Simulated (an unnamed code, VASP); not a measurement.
Two plane-wave programs on Sr2PdS3

```
CELL_PARAMETERS angstrom
0.00000 3.94938 0.00000
4.42411 0.00000 0.00000
2.21205 1.97469 -7.15435
ATOMIC_POSITIONS crystal
Sr 0.35500 0.35500 0.29000
Sr 0.64500 0.64500 0.71000
Pd 0.00000 0.00000 0.00000
S 0.00000 0.50000 0.00000
S 0.16000 0.16000 0.68000
S 0.84000 0.84000 0.32000
```

The cell was built by a generator and needn't be a form met in nature.

Alike in both runs: task single point; functional r2SCAN; k mesh 5 × 5 × 5; no spin polarisation.

|  | VASP | unnamed code |
| --- | --- | --- |
| version | VASP 6.6.1 | unnamed code |
| potentials or method | VASP PAW PBE potentials, release 64 (Sr_sv, Pd, S) | PAW plane waves |
| plane-wave cutoff (eV) | 520 | 500 |
| occupations | fermi-dirac, width 0.1 eV | fermi-dirac |
| valence electrons in the cell | 48 | 56 |

|  | VASP | unnamed code | unnamed code less VASP |
| --- | --- | --- | --- |
| gap on the k mesh at the Fermi level (eV) | none | none | - |
| pressure (GPa) | 13.5 | 13.3 | -0.20 |
| largest component of the traceless stress (GPa) | 5.94 | 5.98 | +0.033 |
| rms of the force components (eV/Å) | 0.210 | 0.215 | +0.0058 |

Atom by atom the forces differ by 0.006 eV/Å (rms over components). A gap of «none» marks a metal or a gap that the smearing closes. The two sets of potentials don't hold the same shells in valence. The unnamed code warned: «structure_snapped_to_symmetry».

Caveats: the PAW data sets were made with another functional, which shifts forces and pressure a little (VASP).

Time and hardware:

- unnamed code: 19 s of wall time on 1 thread of an Intel Xeon Platinum 8259CL (Skylake/Cascade Lake), started by `dft run input.yaml --threads 1 --pin off --max-ram 2560MiB --backend cpu --events-out ev --progress --plain --runs-dir out`.

Each run was timed once on a host shared with other jobs, which can slow it. A run may also have computed things that aren't shown. The unnamed code was a development build.
